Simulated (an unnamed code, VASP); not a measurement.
# Zn2SeS ([001] superlattice of 2 + 2 monolayers (invented)): VASP beside the unnamed code, part 2 of 2

One calculation is typed for both programs; each brings its own data sets. How far apart do they land? The cell is generated by rule, not measured, and may not be a known phase. The cell is taken from a series of runs on this material, whose earlier steps may have relaxed, scaled, displaced or heated it; both programs get it as it stands.

VASP 6.6.1 and the unnamed code.

So far: The starting structure; VASP: relaxation of cell and atoms, r2SCAN.

## (3) the unnamed code: relaxation of cell and atoms, r2SCAN

Level of this step: the unnamed code beside VASP: Kohn-Sham DFT, plane waves, r2SCAN (unnamed code).

The unnamed code runs on its PAW soft_1 files.

The same cell, functional, mesh and smearing now go to the unnamed code, which takes its cutoff from its data sets.

Input file input.yaml:

```yaml
crystal:
  lattice:
    - [3.917372, 0.0, 0.0]
    - [0.0, 3.917372, 0.0]
    - [0.0, 0.0, 11.08]
  atoms:
    - { symbol: Zn, position: [0.0, 0.0, 0.75] }
    - { symbol: Se, position: [0.0, 0.5, 0.875] }
    - { symbol: Zn, position: [0.5, 0.5, 0.0] }
    - { symbol: Se, position: [0.5, 0.0, 0.125] }
    - { symbol: Zn, position: [0.0, 0.0, 0.25] }
    - { symbol: S, position: [0.0, 0.5, 0.375] }
    - { symbol: Zn, position: [0.5, 0.5, 0.5] }
    - { symbol: S, position: [0.5, 0.0, 0.625] }
kpoints:
  mp_grid: { grid: [6, 6, 2] }
hamiltonian:
  xc: r2scan
  pseudopotentials: { kind: paw, paw: { folder: soft_1 } }
scf:
  occupations: { method: gaussian, width: 0.1 }
output:
  forces: true
  stress: true
  eigenvalues: true
relax:
  adjacent_minimum: "off"
  f_tol: 0.05
  max_steps: 80
  cell: { stress_tol: 0.5 }
```

Launch:

```
> dft run input.yaml --threads 4 --pin off --max-ram 10240MiB --backend cpu --events-out ev --progress --plain --runs-dir out
```

Numbers of over 12 decimals in the logs are rounded to 6 here.

Output:

```text
The last accepted step is kept in <dir> (removed where the run ends without a failure and the disk answers)
Engine: dft, x86_64-unknown-linux-gnu
Pseudopotentials: kind: paw
Pseudopotential: Zn, paw, valence charge 12, recommended cutoff 500 eV (meta_gga), soft_1/Zn.paw
Pseudopotential: Se, paw, valence charge 16, recommended cutoff 500 eV (meta_gga), soft_1/Se.paw
Pseudopotential: S, paw, valence charge 6, recommended cutoff 500 eV (meta_gga), soft_1/S.paw
Functional definition: r2SCAN
  parameter k0 = 0.174
  parameter k1 = 0.065
  parameter a1 = 4.9479
  exchange = r2scan_x(k0 = k0, k1 = k1, a1 = a1)
  correlation = r2scan_c
Crystal: 8 atoms, lattice volume = 170.032 Å³
Basis set: ecut = 500 eV, 4297 PW (Γ), exchange–correlation on 120×120×324 points (64 copies of the dense FFT grid, shifted against one another)
Bands: 56, of which v1, the nominal top of the filled ones, is band 46 counted from 1 (45 counted from 0)
Symmetry: 8 space group operations
Space group: P-4m2 (ITA 115), of the structure as read, at distance tolerance 5.5e-5 Å
k-points: 20 of 72
Non-local potential: Zn, projectors of the file, l = 0: 2, l = 1: 2, l = 2: 3, l = 3: 1
Non-local potential: Se, projectors of the file, l = 0: 2, l = 1: 2, l = 2: 3, l = 3: 1
Non-local potential: S, projectors of the file, l = 0: 2, l = 1: 2, l = 2: 1
PAW form: soft (Blöchl's): semilocal exchange-correlation on the pseudo side does not see the compensation charge
PAW frozen core: Zn, regenerated for the run's functional (the file was generated under x = pbe(κ = 0.804, μ = 0.219515), c = pbe(β = 0.066725))
PAW frozen core: Se, regenerated for the run's functional (the file was generated under x = pbe(κ = 0.804, μ = 0.219515), c = pbe(β = 0.066725))
PAW frozen core: S, regenerated for the run's functional (the file was generated under x = pbe(κ = 0.804, μ = 0.219515), c = pbe(β = 0.066725))
PAW one-centre angular grid: Zn, 590 points (default); XC on 160 Gauss nodes
PAW one-centre angular grid: Se, 590 points (default); XC on 160 Gauss nodes
PAW one-centre angular grid: S, 302 points (default); XC on 160 Gauss nodes
Initial density: superposition of atomic densities (chi_scale 0.1, normalization cell, long waves kept (reshape's long-wave potential 0.48 eV rms))
Initial wavefunctions: pseudopotential atomic-orbital guess
Functional: x = r2scan, c = r2scan; τ floored in thin density (d = 2e-4 eV/Å³)
SCF iter   1: F=—  HF=-26078.950676 eV  |F-HF|=—  |Δ(HF+E_count)|=         —  Δρ=6.67e-2  dr2=5.72e0  dr2_τ=4.18e-2  ethr=3.10e-3  ⟨swp⟩=8.4  Hψ=5422  notcnv=0
preconditioner: auto → Resta (q_TF=auto, 2.463 Å⁻¹)  ε∞=4.9  [insulator: Δε(μ)=1.559 eV  Ē_g=12.265 eV  σ=0.100 eV  W_gap=1.00  n_scr=48 (ndim 8)  ℏωp=24.2 eV  f_vac=0.016  D(μ)=0.00/eV (n_scr^D=0)  ε∞_Penn≈4.9]
SCF iter   2: F=—  HF=-26077.865825 eV  |F-HF|=—  |Δ(HF+E_count)|=    1.08e0  Δρ=1.96e-2  dr2=7.18e-1  dr2_τ=9.94e-3  ethr=3.10e-3  ⟨swp⟩=3.0  Hψ=2154  notcnv=0  defer=76
SCF iter   3: F=—  HF=-26077.751139 eV  |F-HF|=—  |Δ(HF+E_count)|=   1.15e-1  Δρ=1.41e-2  dr2=2.46e-1  dr2_τ=2.39e-3  ethr=7.80e-4  ⟨swp⟩=2.5  Hψ=2096  notcnv=0  defer=79
SCF iter   4: F=—  HF=-26077.727299 eV  |F-HF|=—  |Δ(HF+E_count)|=   2.38e-2  Δρ=4.70e-3  dr2=2.78e-2  dr2_τ=2.94e-4  ethr=2.67e-4  ⟨swp⟩=2.1  Hψ=1807  notcnv=0  defer=79
SCF iter   5: F=—  HF=-26077.736101 eV  |F-HF|=—  |Δ(HF+E_count)|=   8.80e-3  Δρ=1.06e-3  dr2=1.97e-3  dr2_τ=7.51e-5  ethr=3.02e-5  ⟨swp⟩=2.0  Hψ=2052  notcnv=0  defer=78
SCF iter   6: F=—  HF=-26077.736184 eV  |F-HF|=—  |Δ(HF+E_count)|=   8.34e-5  Δρ=7.35e-4  dr2=4.83e-4  dr2_τ=7.12e-6  ethr=2.14e-6  ⟨swp⟩=2.0  Hψ=1959  notcnv=0  defer=78
SCF iter   7: F=—  HF=-26077.736145 eV  |F-HF|=—  |Δ(HF+E_count)|=   3.94e-5  Δρ=3.29e-4  dr2=1.30e-4  dr2_τ=1.73e-6  ethr=5.25e-7  ⟨swp⟩=2.0  Hψ=1676  notcnv=0  defer=78
SCF iter   8: F=—  HF=-26077.736214 eV  |F-HF|=—  |Δ(HF+E_count)|=   6.89e-5  Δρ=8.92e-5  dr2=1.24e-5  dr2_τ=2.41e-7  ethr=1.41e-7  ⟨swp⟩=2.0  Hψ=1961  notcnv=0  defer=78
SCF iter   9: F=—  HF=-26077.736234 eV  |F-HF|=—  |Δ(HF+E_count)|=   2.04e-5  Δρ=5.19e-5  dr2=2.02e-6  dr2_τ=2.15e-8  ethr=1.35e-8  ⟨swp⟩=2.0  Hψ=1959  notcnv=0  defer=78
SCF iter  10: F=—  HF=-26077.736236 eV  |F-HF|=—  |Δ(HF+E_count)|=   2.13e-6  Δρ=1.23e-5  dr2=1.60e-7  dr2_τ=2.52e-9  ethr=2.20e-9  ⟨swp⟩=2.0  Hψ=1681  notcnv=0  defer=78
SCF iter  11: F=—  HF=-26077.736236 eV  |F-HF|=—  |Δ(HF+E_count)|=  4.69e-10  Δρ=1.06e-5  dr2=1.00e-7  dr2_τ=1.04e-9  ethr=1.09e-10  ⟨swp⟩=13.4  Hψ=6033  notcnv=0
SCF iter  12: F=-26077.736236 eV  HF=-26077.736236 eV  |F-HF|=3.31e-9  |Δ(HF+E_count)|=   4.31e-8  Δρ=2.76e-6  dr2=9.81e-9  dr2_τ=1.10e-10  ethr=1.09e-10  ⟨swp⟩=4.9  Hψ=3939  notcnv=0
SCF 1 converged in 12 iterations: F = -26077.736236 eV  dr2 = 9.81e-9
[...]
relax step   2: F+E_penalty+E_count = -26077.85566696 eV  Δ(F+E_penalty+E_count) = -1.194e-1 eV  max|allowed force component| = 2.265e-1 eV/Å  Δτ_max = 0.1152 Å  P = -0.311 GPa  Ω = 169.756 Å³  energy of the carried Pulay correction = +8.014e-5 eV  (8 SCF iters, dr2 threshold 8.00e-7 eV, accepted)
[...]
relax step   3: F+E_penalty+E_count = -26077.86312695 eV  Δ(F+E_penalty+E_count) = -7.460e-3 eV  max|allowed force component| = 2.166e-2 eV/Å  Δτ_max = 0.0321 Å  P = +0.005 GPa  Ω = 168.922 Å³  energy of the carried Pulay correction = +3.231e-4 eV  (7 SCF iters, dr2 threshold 8.00e-7 eV, accepted)
[...]
relax step   4: F+E_penalty+E_count = -26077.86280518 eV  Δ(F+E_penalty+E_count) = +3.218e-4 eV  max|allowed force component| = 2.170e-2 eV/Å  Δτ_max = 0.0000 Å  P = +0.002 GPa  Ω = 168.922 Å³  stress off target by 3.20e-2 GPa  SCF on the basis re-selected at this cell (its energy is not comparable with the rows above)  (4 SCF iters)
basis re-selected at this cell: Δ(F+E_penalty+E_count) = +3.218e-4 eV, ΔP = -0.002 GPa vs the last step (what re-selecting the basis moved, of the pressure what is left beyond the Pulay correction that the steps carried, after the strain that the cell walked since its last selection, with what the two solves' SCF thresholds leave and, on support functions, any second-order correction that the steps lacked; it is no m [...]
SCF converged after 4 iterations
Free energy (F): -26077.862805 eV
Harris-Foulkes:  -26077.862805 eV  (|F-HF|=2.08e-9)
Internal energy: -26077.862805 eV  (E = F + TS)
E sigma→0 (E₀):  -26077.862805 eV
Fermi energy:    7.118703 eV
--- Per-component energies (eV) ---
  E_band       = -815.210385
  E_kinetic    = 1017.663952
  E_local      = -14996.001725  (includes V_loc(G=0)·N_el)
  E_nonlocal   = 2666.712941
  E_hartree    = 6605.806390
  E_xc         = -608.941289
  E_vxc        = -577.321534  (∫ρ·V_xc dr)
  E_paw        = -13183.218705  (= ΣΔE_a)
  E_vpaw       = -2166.280803  (= ΣTr[D̂ρ^β])
  E_aug_tail   = 0.000284  (compensation charges beyond the density's cutoff)
  E_vtau       = 28.405113  (kinetic-family band-sum trace: ∫τ·v_τ [+ j·A + Jᵃ·Aᵃ] dr)
  E_ewald      = -7575.405132
  E_core_change = -4.479521  (= ΣΔE_core)
  E_smearing   = -0.000000  (= −TS)
  E_closure    = -0.000000  (closes the sum)
  Σ components = -26077.862805   (vs F -26077.862805, Δ=0.00e0)
--- Forces (eV/Å), atoms counted from 1 ---
  atom   1  Zn     0.00000000    -0.00000000    -0.01820317
  atom   2  Se    -0.00000000     0.00000000     0.01794332
  atom   3  Zn     0.00000000    -0.00000000     0.00000000
  atom   4  Se    -0.00000000    -0.00000000    -0.01794332
  atom   5  Zn     0.00000000    -0.00000000     0.01820317
  atom   6  S     -0.00000000    -0.00000000    -0.02169836
  atom   7  Zn     0.00000000    -0.00000000     0.00000000
  atom   8  S     -0.00000000    -0.00000000     0.02169836
  max |Σ_I F_I| component: 6.59e-17 eV/Å
--- Stress (GPa, compression-positive) ---
        0.019494       0.000000       0.000000
        0.000000       0.019494       0.000000
        0.000000       0.000000      -0.031990
  P = ⅓ Tr σ = 0.0023 GPa (0.023 kbar)
--- Band table (eV; the first three rows and the last of 20) ---
  k-point 0: bands = [... 42 lower, 4.7976, 5.9354, 6.0309, 6.0309, 8.2034, 9.4587, 9.9945, 10.6273, ... 6 higher]
  k-point 1: bands = [... 42 lower, 5.3556, 5.3556, 5.7826, 5.7826, 9.3806, 9.5000, 9.7061, 9.8115, ... 6 higher]
  k-point 2: bands = [... 42 lower, 4.9011, 4.9115, 5.5300, 5.9599, 9.2185, 9.8618, 10.4939, 10.5417, ... 6 higher]
  k-point 19: bands = [... 42 lower, 3.4248, 3.4892, 3.6035, 3.6035, 10.2484, 10.2484, 10.5077, 10.5077, ... 6 higher]
--- Relaxed structure (3 steps of the walk, 3 accepted, 1 SCFs on fresh bases) ---
  F+E_penalty+E_count = -26077.86280518 eV   max|allowed force component| = 2.170e-2 eV/Å   (the final SCF, on the basis selected at the relaxed cell)
  cell:  # Å, volume = 168.9217 Å³
    - [3.910327, 0.0, 0]
    - [0.0, 3.910327, 0.0]
    - [0, 0.0, 11.047379]
  atoms:
    - { symbol: Zn, position: [0, 0.0, 0.736708] }
    - { symbol: Se, position: [0, 0.5, 0.868287] }
    - { symbol: Zn, position: [0.5, 0.5, 0] }
    - { symbol: Se, position: [0.5, 0.0, 0.131713] }
    - { symbol: Zn, position: [0, 0.0, 0.263292] }
    - { symbol: S, position: [0, 0.5, 0.381858] }
    - { symbol: Zn, position: [0.5, 0.5, 0.500000] }
    - { symbol: S, position: [0.5, 0.0, 0.618142] }
```

Elapsed: 1.8 min, on 4 threads of Intel Xeon at 2.50GHz (Skylake/Cascade Lake), shared host; peak memory 0.9 GiB.

The column dr2 measures how far the density is from self-consistency, as an energy; F and HF (Harris–Foulkes) agree once it is small.

## (4) Side by side

Known differences besides the potentials themselves: VASP keeps PBE cores, the unnamed code makes them for the functional; the data sets hold 92 valence electrons in the unnamed code (on its PAW soft_1 files) and 72 in VASP; the cutoff is 500 eV in the unnamed code and 550 eV in VASP; the unnamed code adds a Pulay correction to the stress that steers its cell, VASP none. Total energies have different zeros and are not compared.

The two programs side by side:

| quantity | unnamed code | VASP | difference |
| --- | --- | --- | --- |
| volume (Å³) | 168.92 | 168.88 | +0.03 % |
| edge a after relaxation, in the typed setting (Å) | 3.910 | 3.910 | +0.01 % |
| edge c after relaxation, in the typed setting (Å) | 11.047 | 11.046 | +0.01 % |

## (5) What came out

- difference in volume (relaxation of cell and atoms, r2SCAN): 0.026 %

The difference in volume is 0.026 % (relaxation of cell and atoms, r2SCAN), within the 1.2 % picked in this series as the mark of a large difference, as far as the stopping tolerances let one tell. The data sets hold unlike numbers of valence electrons (92 in the unnamed code and 72 in VASP), so part of the differences may come from the potentials. Such differences can come from data sets, numerical settings and the points named under the comparisons, not from the functional's error against experiment.

[Lines on the potential files, build, host, timing and source positions are cut from VASP's logs without a mark.]

[Logs are printed without paths, hosts, clocks, repeated set-up lines and the standing remarks that a program may print on its own settings, such as how far it seeks lower states.]

[Hosts, paths, dates, database ids (printed as entryN), source tags and the programs' standing remarks are cut or masked in the printed files.]

[VASP runs that did not converge can be left out without a line of their own.]
